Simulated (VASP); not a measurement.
Calculation: LDA (Ceperley-Alder, Perdew-Zunger), VASP's LDA PAW potentials (set 64) (plane waves; VASP). For the first row: Settings: 520 eV cut-off, 13×13×13 Γ-centred mesh, first-order Methfessel-Paxton smearing of 0.10 eV, potentials Sn_d.

```tsv
system	energy (eV/atom)
Sn (beta)	-4.4915
Sn atom	-0.4817
```

Atoms are spin-polarised in a large box without symmetry, with the spin fixed by Hund's rule, and may not be in the lowest state of each functional; no zero-point energy is added. Spin–orbit coupling is left out; it lowers the free Sn atom more than the solid, so including it would reduce the cohesive energy noticeably.

The cohesive energy of beta Sn is the energy of the free atom less that of the solid per atom: -0.4817 − (-4.4915) = 4.010 eV/atom. Measured: 3.140 eV/atom at 0 K (as given by Kittel, Introduction to Solid State Physics (2005); 0 K, 1 atm; zero-point vibration energy not added).

The solid computed is Sn in the beta (white tin) structure; at 0 K the stable phase is alpha (grey) tin.
